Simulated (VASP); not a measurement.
# TePd: single point with LDA+U

TePd:

```
CELL_PARAMETERS angstrom
4.03477 0.00000 0.00000
-2.01739 3.49422 0.00000
0.00000 0.00000 3.93774
ATOMIC_POSITIONS crystal
Pd 0.00000 0.00000 0.00000
Te 0.66667 0.33333 0.50000
```

Measurements of this composition are mostly on another form, of space group No. 194.

| Quantity | Value |
| --- | --- |
| Program | VASP 6.6.1 |
| Task | single point |
| Functional | LDA |
| Potentials or basis | VASP PAW LDA potentials, release 64 (Pd, Te) |
| Cutoff | 520 eV |
| k mesh | 5 × 5 × 5 |
| Occupations | gaussian, width 0.05 eV |
| Spin | collinear spin, ferromagnetic start |
| Starting moments | [0.5, 0.0] μB |
| Hubbard terms | Pd d U = 4 eV |

The pressure is -16.7 GPa and the band gap on the k mesh is none (metal or under the smearing width). The net moment is 0.00 μB per cell and the valence electrons inside the program's atomic spheres are Pd 9.42; Te 3.17.

Stress tensor (GPa, compression positive):
```
-14.76   0.00   0.00
  0.00 -14.76   0.00
  0.00   0.00 -20.44
```

Levels at points of the mesh, in eV from the Fermi level:
Spin up:
| k point | band 6 | band 7 | band 8 | band 9 | band 10 | band 11 |
| --- | --- | --- | --- | --- | --- | --- |
| (0.00, 0.00, 0.00) | -2.08 | -0.74 | 0.87 | 0.87 | 2.06 | 6.38 |
Spin down:
```tsv
k point	band 5	band 6	band 7	band 8	band 9	band 10	band 11	band 12
(0.00, 0.00, 0.00)	-2.08	-2.08	-0.74	0.87	0.87	2.06	6.38	7.09
```

Eigenvalues of the final occupation matrices:
| site | spin | trace | eigenvalues |
| --- | --- | --- | --- |
| site 1 d | 1 | 4.50 | 0.85 0.85 0.93 0.93 0.95 |
| site 1 d | 2 | 4.50 | 0.85 0.85 0.93 0.93 0.95 |

Run time: 21 s on 1 thread of Intel(R) Xeon(R) Platinum 8488C (Sapphire Rapids) (shared host), peak memory 0.17 GiB.

Caveat: the U is typed as a test and isn't derived for this compound. The run has no spin-orbit coupling, so splittings on Te are missing.
